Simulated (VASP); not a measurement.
# Be3ZnTe4 (P6/mmm) in VASP: further runs

One crystal, Be3ZnTe4, is run at these levels: PBE; tasks: relaxation of cell and atoms.

All numbers are computed with VASP 6.6.1; they aren't measurements. Logs are shortened: lines on timing, memory, paths and dates and some standing lists are left out, and cuts for length are marked.

## 1. The structure

It takes space group P6/mmm (No. 191, hexagonal). Conventional cell: a = 4.659 Å, b = 4.659 Å, c = 10.542 Å, α = 90.00°, β = 90.00°, γ = 120.00°. Be (site symmetry -6m2) is surrounded by 2 Te at 2.06 Å. Around Be (site symmetry 6/mmm) lie 6 Be at 2.69 Å. Zn (site symmetry 6/mmm) is surrounded by 12 Te at 4.19 Å. Te (site symmetry 3m) has 1 Be at 2.06 Å as nearest neighbours.

The cell was built by a generator and needn't be a form met in nature.

## 2. Relaxation of cell and atoms, PBE

Input file INCAR:

```
SYSTEM = Be3ZnTe4
  PREC = Normal
  ENCUT = 520
  EDIFF = 1E-4
  ISMEAR = 0
  SIGMA = 0.15
  LREAL = .FALSE.
  LASPH = .TRUE.
  NELM = 60
  ALGO = Fast
  ISIF = 3
  LWAVE = .FALSE.
  LCHARG = .FALSE.
  GGA = PE
  IBRION = 2
  NSW = 24
  EDIFFG = -0.08
  KPAR = 4
```

Input file KPOINTS:

```
regular mesh
0
G
  4 4 2
  0 0 0
```

Input file POSCAR:

```
Be3ZnTe4
1.0
    4.6585200900      0.0000000000      0.0000000000
   -2.3292600400      4.0343967400      0.0000000000
    0.0000000000      0.0000000000     10.5421602200
Be Zn Te
3 1 4
Direct
    0.3333333300      0.6666666700      0.5000000000
    0.6666666700      0.3333333300      0.5000000000
    0.0000000000      0.0000000000      0.5000000000
    0.0000000000      0.0000000000      0.0000000000
    0.3333333300      0.6666666700      0.6956190400
    0.3333333300      0.6666666700      0.3043809600
    0.6666666700      0.3333333300      0.3043809600
    0.6666666700      0.3333333300      0.6956190400
```

Potentials or basis: VASP PAW PBE potentials, release 64 (Be, Zn, Te).

Launch:

```sh
$ cat potpaw_PBE.64/Be/POTCAR potpaw_PBE.64/Zn/POTCAR potpaw_PBE.64/Te/POTCAR > POTCAR
$ mpirun -np 4 vasp_std > vasp.out
```

OUTCAR:

```text
SYSTEM = Be3ZnTe4
   PREC = Normal
   ENCUT = 520
   EDIFF = 1E-4
   ISMEAR = 0
   LREAL = .FALSE.
   LASPH = .TRUE.
   NELM = 60
   ISIF = 3
   GGA = PE
   IBRION = 2
   NSW = 24
   EDIFFG = -0.08

 ion  position               nearest neighbor table
   1  0.333  0.667  0.500-   5 2.06   6 2.06
   2  0.667  0.333  0.500-   7 2.06   8 2.06
   3  0.000  0.000  0.500-
   4  0.000  0.000  0.000-
   5  0.333  0.667  0.696-   1 2.06   8 2.69   8 2.69   8 2.69
   6  0.333  0.667  0.304-   1 2.06   7 2.69   7 2.69   7 2.69
   7  0.667  0.333  0.304-   2 2.06   6 2.69   6 2.69   6 2.69
   8  0.667  0.333  0.696-   2 2.06   5 2.69   5 2.69   5 2.69

  LATTYP: Found a hexagonal cell.
 ALAT       =     4.6585200900
 C/A-ratio  =     2.2629848141

  Lattice vectors:

 A1 = (   4.6585200900,   0.0000000000,   0.0000000000)
 A2 = (  -2.3292600400,   4.0343967400,   0.0000000000)
 A3 = (   0.0000000000,   0.0000000000,  10.5421602200)

Analysis of symmetry for initial positions (statically):
=====================================================================
 Subroutine PRICEL returns:
 Original cell was already a primitive cell.

 Routine SETGRP: Setting up the symmetry group for a
 hexagonal supercell.

 Subroutine GETGRP returns: Found 24 space group operations
 (whereof 24 operations were pure point group operations)
 out of a pool of 24 trial point group operations.

The static configuration has the point symmetry D_6h.

Analysis of symmetry for dynamics (positions and initial velocities):
=====================================================================
 Subroutine PRICEL returns:
 Original cell was already a primitive cell.

 Routine SETGRP: Setting up the symmetry group for a
 hexagonal supercell.

 Subroutine GETGRP returns: Found 24 space group operations
 (whereof 24 operations were pure point group operations)
 out of a pool of 24 trial point group operations.

The dynamic configuration has the point symmetry D_6h.

 Subroutine INISYM returns: Found 24 space group operations
 (whereof 24 operations are pure point group operations),
 and found     1 'primitive' translations

----------------------------------------------------------------------------------------

                                     Primitive cell

  volume of cell :     198.1327

  direct lattice vectors                    reciprocal lattice vectors
     4.658520090  0.000000000  0.000000000     0.214660446  0.123934266  0.000000000
    -2.329260040  4.034396740  0.000000000     0.000000000  0.247868533  0.000000000
     0.000000000  0.000000000 10.542160220     0.000000000  0.000000000  0.094857219

  length of vectors
     4.658520090  4.658520086 10.542160220     0.247868532  0.247868533  0.094857219

  position of ions in fractional coordinates (direct lattice)
     0.333333330  0.666666670  0.500000000
     0.666666670  0.333333330  0.500000000
     0.000000000  0.000000000  0.500000000
     0.000000000  0.000000000  0.000000000
     0.333333330  0.666666670  0.695619040
     0.333333330  0.666666670  0.304380960
     0.666666670  0.333333330  0.304380960
     0.666666670  0.333333330  0.695619040

  ion indices of the primitive-cell ions
   primitive index   ion index
                 1           1
                 2           2
                 3           3
                 4           4
                 5           5
                 6           6
                 7           7
                 8           8

----------------------------------------------------------------------------------------

 KPOINTS: regular mesh

Automatic generation of k-mesh.
 Grid dimensions read from file:
 generate k-points for:    4    4    2

 Generating k-lattice:

  Cartesian coordinates                     Fractional coordinates (reciprocal lattice)
     0.053665111  0.030983567  0.000000000     0.250000000 -0.000000000  0.000000000
     0.000000000  0.061967133  0.000000000     0.000000000  0.250000000  0.000000000
     0.000000000  0.000000000  0.047428609     0.000000000  0.000000000  0.500000000

  Length of vectors
     0.061967133  0.061967133  0.047428609

  Shift w.r.t. Gamma in fractional coordinates (k-lattice)
     0.000000000  0.000000000  0.000000000

 Subroutine IBZKPT returns following result:
 ===========================================

 Found      8 irreducible k-points:

 Following reciprocal coordinates:
            Coordinates               Weight
  0.000000  0.000000  0.000000      1.000000
  0.250000 -0.000000  0.000000      6.000000
  0.500000 -0.000000  0.000000      3.000000
  0.250000  0.250000  0.000000      6.000000
  0.000000  0.000000  0.500000      1.000000
  0.250000 -0.000000  0.500000      6.000000
  0.500000 -0.000000  0.500000      3.000000
  0.250000  0.250000  0.500000      6.000000
   k-points           NKPTS =      8   k-points in BZ     NKDIM =      8   number of bands    NBANDS=     26
   number of dos      NEDOS =    301   number of ions     NIONS =      8
   total plane-waves  NPLWV =  47040
   dimension x,y,z NGX =    28 NGY =   28 NGZ =   60
   dimension x,y,z NGXF=    56 NGYF=   56 NGZF=  120
   ions per type =               3   1   4
   NGX,Y,Z   is equivalent  to a cutoff of   9.99,  9.99,  9.46 a.u.
   NGXF,Y,Z  is equivalent  to a cutoff of  19.98, 19.98, 18.92 a.u.
 SYSTEM =  Be3ZnTe4
   PREC   = normal    normal or accurate (medium, high low for compatibility)
   ISTART =      0    job   : 0-new  1-cont  2-samecut
   ICHARG =      2    charge: 1-file 2-atom 10-const
   ISPIN  =      1    spin polarized calculation?
   LNONCOLLINEAR =      F non collinear calculations
   LSORBIT =      F    spin-orbit coupling
   LASPH  =      T    aspherical Exc in radial PAW
   ENCUT  =  520.0 eV  38.22 Ry    6.18 a.u.   8.66  8.66 19.60*2*pi/ulx,y,z
   NELM   =     60;   NELMIN=  2; NELMDL= -5     # of ELM steps
   EDIFF  = 0.1E-03   stopping-criterion for ELM
   LREAL  =      F    real-space projection
   EDIFFG = -.8E-01   stopping-criterion for IOM
   NSW    =     24    number of steps for IOM
   IBRION =      2    ionic relax: 0-MD 1-quasi-New 2-CG
   NFREE  =      1    steps in history (QN), initial steepest desc. (CG)
   ISIF   =      3    stress and relaxation
   ISYM   =      2    0-nonsym 1-usesym 2-fastsym
   POTIM  = 0.5000    time-step for ionic-motion
   TEBEG  =    0.0;   TEEND  =   0.0 temperature during run
   PSTRESS=    0.0 pullay stress
   NELECT =      42.0000    total number of electrons
   NUPDOWN=      -1.0000    fix difference up-down
   EMIN   =  10.00;   EMAX   =-10.00  energy-range for DOS
   EFERMI =   0.00;   METHOD = LEGACY
   ISMEAR =     0;   SIGMA  =   0.15  broadening in eV -4-tet -1-fermi 0-gaus
   EFERMI_NEDOS =   21; number of points for ismear=-14 and -15
   IALGO  =     68    algorithm
   IMIX   =      4    mixing-type and parameters
     AMIX     =   0.40;   BMIX     =  1.00
     AMIX_MAG =   1.60;   BMIX_MAG =  1.00
  volume/ion in A,a.u.               =      24.77       167.13
  Fermi-wavevector in a.u.,A,eV,Ry     =   0.976126  1.844611 12.963929  0.952822
  Thomas-Fermi vector in A             =   2.106720
   LORBIT       =      0    0 simple, 1 ext, 2 COOP (PROOUT), +10 PAW based schemes
   GGA     = PE    functional components
   LHFCALC =     F    Hartree Fock is set to
   AEXX    =    0.0000 exact exchange contribution
   IVDW    =     0    specifies the selected vdW correction
   LEPSILON=     F    determine dielectric tensor
   LRPA    =     F    only Hartree local field effects (RPA)
 conjugate gradient relaxation of ions
 non-spin polarized calculation
 RMM-DIIS sequential band-by-band and
 Gauss-broadening in eV      SIGMA  =   0.15
  energy-cutoff  :      520.00
  volume of cell :      198.13
 maximum number of plane-waves:      5359
   NGX = 17   NGY = 17   NGZ = 39

--------------------------------------- Ionic step        1  -------------------------------------------

 number of electron      42.0000020 magnetization

 Free energy of the ion-electron system (eV)
  ---------------------------------------------------
  ext. energy  EPLUGINS =         0.00000000
  ---------------------------------------------------
  free energy    TOTEN  =       -15.17542869 eV

  energy without entropy =      -15.15391922  energy(sigma->0) =      -15.16467396

------------------------ aborting loop because EDIFF is reached ----------------------------------------

  FORCE on cell =-STRESS in cart. coord.  units (eV):
  Direction    XX          YY          ZZ          XY          YZ          ZX
  --------------------------------------------------------------------------------------
  -------------------------------------------------------------------------------------
  Total       24.3211405     24.3211405     27.8398173      0.0000000      0.0000000     -0.0000000
  in kB      196.6700958    196.6700956    225.1234702      0.0000002      0.0000000     -0.0000000
  external PRESSURE =     206.1545538 kB  Pullay stress =       0.0000000 kB
[... 107 lines left out ...]
  FREE ENERGIE OF THE ION-ELECTRON SYSTEM (eV)
  ---------------------------------------------------
  free  energy   TOTEN  =       -18.9037476426 eV

  energy  without entropy=      -18.8782693631  energy(sigma->0) =      -18.89100850

[... ionic steps 4 to 7 ...]

--------------------------------------- Ionic step        8  -------------------------------------------

 number of electron      41.9999954 magnetization

------------------------ aborting loop because EDIFF is reached ----------------------------------------

  FORCE on cell =-STRESS in cart. coord.  units (eV):
  Direction    XX          YY          ZZ          XY          YZ          ZX
  --------------------------------------------------------------------------------------
  -------------------------------------------------------------------------------------
  Total        0.5784122      0.5784122     -0.8443508      0.0000000      0.0000000      0.0000000
  in kB        3.4231646      3.4231646     -4.9970454      0.0000000      0.0000000      0.0000000
  external PRESSURE =       0.6164280 kB  Pullay stress =       0.0000000 kB
[... 69 lines left out ...]
  energy  without entropy=      -19.1601129412  energy(sigma->0) =      -19.17160328

--------------------------------------- Ionic step       10  -------------------------------------------

 number of electron      42.0000016 magnetization

 Free energy of the ion-electron system (eV)
  ---------------------------------------------------
  ext. energy  EPLUGINS =         0.00000000
  ---------------------------------------------------
  free energy    TOTEN  =       -19.18431481 eV

  energy without entropy =      -19.15967726  energy(sigma->0) =      -19.17199603

 E-fermi :   2.3793     XC(G=0):  -7.5234

 val. band max:        2.3751234520   @ k =   0.5000  -0.0000   0.0000
 cond. band min:       2.4179875505   @ k =   0.5000  -0.0000   0.5000
 fundamental gap:      0.0428640985
 Fermi energy:         2.3792804214

 k-point     1 :       0.0000    0.0000    0.0000
  band No.  band energies     occupation
      1     -10.5141      2.00000
      2     -10.3939      2.00000
      3      -7.1147      2.00000
      4      -7.0844      2.00000
      5      -3.6265      2.00000
      6      -3.6265      2.00000
[... 256 lines left out ...]
  FREE ENERGIE OF THE ION-ELECTRON SYSTEM (eV)
  ---------------------------------------------------
  free  energy   TOTEN  =       -19.1843148063 eV

  energy  without entropy=      -19.1596772611  energy(sigma->0) =      -19.17199603

 reached required accuracy - stopping structural energy minimisation
```

Wall time 50 s (4 MPI ranks of AMD EPYC 9R14 (Zen 4), shared host); peak memory 0.22 GiB.

Results:

| Item | Value |
| --- | --- |
| Free energy | -19.1843 eV |
| Relaxed volume | 34.27 Å³/atom |
| Relaxed cell | a = 5.309 Å, b = 5.309 Å, c = 11.230 Å, α = 90.00°, β = 90.00°, γ = 120.00° |
| Space group after relaxing (to 0.05 Å) | P6/mmm (No. 191) |
| Energy gained by relaxing | 501.1 meV/atom |
| Ionic steps | 10 |
| Pressure after relaxing | 0.0 GPa |
| Largest force after relaxing | 0.012 eV/Å |
| Band gap on the k mesh | none (metal or under the smearing width) |

Forces in eV/Å, atoms in the order of the input:
```
Be   0.000  0.000  0.000
Be   0.000  0.000  0.000
Be   0.000  0.000  0.000
Zn   0.000  0.000  0.000
Te   0.000  0.000  0.012
Te   0.000  0.000 -0.012
Te   0.000  0.000 -0.012
Te   0.000  0.000  0.012
```

Step by step:
```tsv
step	energy change (eV)	largest force (eV/Å)	pressure (GPa)	volume (Å³)
1	0.0000	3.4242	20.62	198.13
2	-2.9757	1.2050	-3.43	304.25
3	-3.7283	0.4701	0.71	259.98
4	-3.7276	0.5107	0.46	261.34
5	-3.9740	0.1731	0.23	268.68
6	-4.0071	0.1121	0.25	272.95
7	-4.0075	0.0970	0.19	272.73
8	-4.0009	0.0461	0.06	270.72
9	-4.0077	0.0811	0.17	272.49
10	-4.0089	0.0119	-0.04	274.12
```

Final structure:
```yaml
crystal:
  lattice:
    - [5.30901, 0.00000, 0.00000]
    - [-2.65450, 4.59773, 0.00000]
    - [0.00000, 0.00000, 11.23029]
  atoms:
    - { symbol: Be, position: [0.33333, 0.66667, 0.50000] }
    - { symbol: Be, position: [0.66667, 0.33333, 0.50000] }
    - { symbol: Be, position: [0.00000, 0.00000, 0.50000] }
    - { symbol: Zn, position: [0.00000, 0.00000, 0.00000] }
    - { symbol: Te, position: [0.33333, 0.66667, 0.70439] }
    - { symbol: Te, position: [0.33333, 0.66667, 0.29561] }
    - { symbol: Te, position: [0.66667, 0.33333, 0.29561] }
    - { symbol: Te, position: [0.66667, 0.33333, 0.70439] }
```

Levels at points of the mesh, in eV from the Fermi level:
| k point | band 18 | band 19 | band 20 | band 21 | band 22 | band 23 | band 24 | band 25 |
| --- | --- | --- | --- | --- | --- | --- | --- | --- |
| (0.00, 0.00, 0.00) | -1.59 | -1.11 | -1.11 | -0.48 | -0.19 | -0.19 | 1.17 | 1.17 |
| (0.50, 0.00, 0.00) | -1.69 | -0.57 | -0.18 | 0.00 | 0.60 | 1.13 | 1.34 | 1.82 |
| (0.00, 0.00, 0.50) | -1.60 | -1.10 | -1.10 | -0.82 | -0.21 | -0.21 | 1.18 | 1.18 |
| (0.50, 0.00, 0.50) | -1.59 | -0.62 | -0.16 | 0.04 | 0.60 | 1.34 | 1.55 | 1.82 |

Caveat: the k mesh is coarse (spacing up to 0.39 Å⁻¹), so the values aren't converged; the volume moved by over 15 % at a fixed basis, so the end points are rough; the relaxation stopped at a loose force limit of 0.08 eV/Å, so its end isn't a converged minimum. The run has no spin-orbit coupling, so splittings on Te are missing.

## 3. Relaxation of cell and atoms, PBE

This run uses another cell than the first one, of 21.96 Å³/atom, 0.887 times its volume.

INCAR is that of step 2.

KPOINTS is that of step 2.

Input file POSCAR:

```
Be3ZnTe4
1.0
    4.7763768000      0.0000000000      0.0000000000
   -2.3881884000      4.1364636500      0.0000000000
    0.0000000000      0.0000000000      8.8905813200
Be Zn Te
3 1 4
Direct
    0.0000000000      0.0000000000      0.2879835400
    0.0000000000      0.0000000000      0.7120164600
    0.0000000000      0.0000000000      0.5000000000
    0.0000000000      0.0000000000      0.0000000000
    0.3333333300      0.6666666700      0.0000000000
    0.6666666700      0.3333333300      0.0000000000
    0.3333333300      0.6666666700      0.5000000000
    0.6666666700      0.3333333300      0.5000000000
```

Potentials or basis: VASP PAW PBE potentials, release 64 (Be, Zn, Te).

Launch:

```sh
$ cat potpaw_PBE.64/Be/POTCAR potpaw_PBE.64/Zn/POTCAR potpaw_PBE.64/Te/POTCAR > POTCAR
$ mpirun -np 4 vasp_std > vasp.out
```

It took 50 s on 4 MPI ranks of AMD EPYC 9R14 (Zen 4), shared host; peak memory 0.2 GiB.

The run converged. Its results:

```
Free energy                            : -18.4489 eV
Relaxed volume                         : 25.17 Å³/atom
Relaxed cell                           : a = 5.191 Å, b = 5.191 Å, c = 8.629 Å, α = 90.00°, β = 90.00°, γ = 120.00°
Space group after relaxing (to 0.05 Å) : P6/mmm (No. 191)
Energy gained by relaxing              : 284.9 meV/atom
Ionic steps                            : 14
Pressure after relaxing                : 0.2 GPa
Largest force after relaxing           : 0.028 eV/Å
Band gap on the k mesh                 : none (metal or under the smearing width)
```

Forces on the atoms (eV/Å):
```
Be   0.000  0.000  0.028
Be   0.000  0.000 -0.028
Be   0.000  0.000  0.000
Zn   0.000  0.000  0.000
Te   0.000  0.000  0.000
Te   0.000  0.000  0.000
Te   0.000  0.000  0.000
Te   0.000  0.000  0.000
```

Stress tensor (GPa, compression positive):
```
0.23 0.00 0.00
0.00 0.23 0.00
0.00 0.00 0.15
```

Step by step:
```
step  energy change (eV)  largest force (eV/Å)  pressure (GPa)  volume (Å³)
   1              0.0000                2.2671           13.73       175.65
   2             -1.7824                1.2022           -3.41       226.74
   3             -1.9672                1.5248           -0.68       210.35
   4             -1.9679                1.5049           -0.92       211.33
   5             -2.1546                0.8792           -0.92       209.19
   6             -2.2638                0.0787           -0.53       206.03
   7             -2.2782                0.0827           -0.12       202.76
   8             -2.2786                0.0845            0.00       202.37
   9             -2.2787                0.0849           -0.12       202.25
  10             -2.2788                0.0846           -0.11       202.01
  11             -2.2786                0.0867            0.16       201.53
  12             -2.2788                0.0895            0.05       201.84
  13             -2.2788                0.0885           -0.09       201.93
  14             -2.2793                0.0280            0.21       201.35
```

Final structure:
```cif
data_structure
_symmetry_space_group_name_H-M 'P 1'
_symmetry_Int_Tables_number 1
_cell_length_a 5.1907
_cell_length_b 5.1907
_cell_length_c 8.6293
_cell_angle_alpha 90.000
_cell_angle_beta 90.000
_cell_angle_gamma 120.000
_cell_volume 201.35
loop_
_atom_site_label
_atom_site_type_symbol
_atom_site_fract_x
_atom_site_fract_y
_atom_site_fract_z
_atom_site_occupancy
Be1 Be 0.00000 0.00000 0.25938 1
Be2 Be 0.00000 0.00000 0.74062 1
Be3 Be 0.00000 0.00000 0.50000 1
Zn1 Zn 0.00000 0.00000 0.00000 1
Te1 Te 0.33333 0.66667 0.00000 1
Te2 Te 0.66667 0.33333 0.00000 1
Te3 Te 0.33333 0.66667 0.50000 1
Te4 Te 0.66667 0.33333 0.50000 1
```

Levels at points of the mesh, in eV from the Fermi level:
| k point | band 18 | band 19 | band 20 | band 21 | band 22 | band 23 | band 24 | band 25 |
| --- | --- | --- | --- | --- | --- | --- | --- | --- |
| (0.00, 0.00, 0.00) | -2.39 | -2.24 | -1.79 | -1.79 | -0.46 | -0.32 | 0.97 | 1.14 |
| (0.50, 0.00, 0.00) | -1.01 | -0.21 | 0.13 | 0.46 | 0.55 | 0.55 | 1.58 | 1.59 |
| (0.00, 0.00, 0.50) | -2.13 | -2.13 | -2.11 | -2.11 | 0.14 | 0.21 | 0.22 | 0.61 |
| (0.50, 0.00, 0.50) | -0.59 | -0.53 | 0.33 | 0.35 | 0.38 | 0.52 | 1.67 | 1.73 |

Caveat: the k mesh is coarse (spacing up to 0.38 Å⁻¹), so the values aren't converged; the relaxation stopped at a loose force limit of 0.08 eV/Å, so its end isn't a converged minimum. Spin-orbit coupling is left out, which matters for the levels of Te.

(Part 1 of 2 ends here.)
